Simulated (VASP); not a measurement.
Here is the system:

```
CELL_PARAMETERS angstrom
      0.00000     2.92680     2.92680
      2.92680     0.00000     2.92680
      2.92680     2.92680     0.00000
ATOMIC_POSITIONS crystal
  Ti 0.00000 0.00000 0.00000
  Si 0.50000 0.50000 0.50000
```

These are r2SCAN meta-GGA, VASP's PBE PAW potentials (set 64) (plane waves; VASP) values and carry that method's errors. Numerical set-up: 400 eV cut-off, 10×10×10 Γ-centred mesh, first-order Methfessel-Paxton smearing of 0.10 eV, potentials Ti_sv Si.

Energy and stress use the plane-wave basis of the starting cell.

Question: The ions, cell shape and volume are relaxed. Predict the relaxed structure.

Answer: 
```
CELL_PARAMETERS angstrom
      0.00000     2.54528     2.54528
      2.54528     0.00000     2.54528
      2.54528     2.54528     0.00000
ATOMIC_POSITIONS crystal
  Ti 0.00000 0.00000 0.00000
  Si 0.50000 0.50000 0.50000
```
Space group Fm-3m (225), at a tolerance of 0.03 Å.

Question: How do energy and volume change from the first to the last step?

Answer: The energy (σ→0) changes by -823.0 meV/atom and the volume by -34.2 %, in 3 ionic steps.

| step | E(σ→0) (eV) | max force (eV/Å) | pressure (GPa) | volume (Å³) |
|---|---|---|---|---|
| 1 | -21.0214 | 0.000 | -21.71 | 50.14 |
| 2 | -22.4838 | 0.000 | 17.44 | 29.30 |
| 3 | -22.6674 | 0.000 | 0.04 | 32.98 |

The structure was generated: TiSi was put into the rock salt type (Fm-3m), which need not be its known phase. This run relaxes it. Symmetry was kept, so distortions that lower it aren't found.
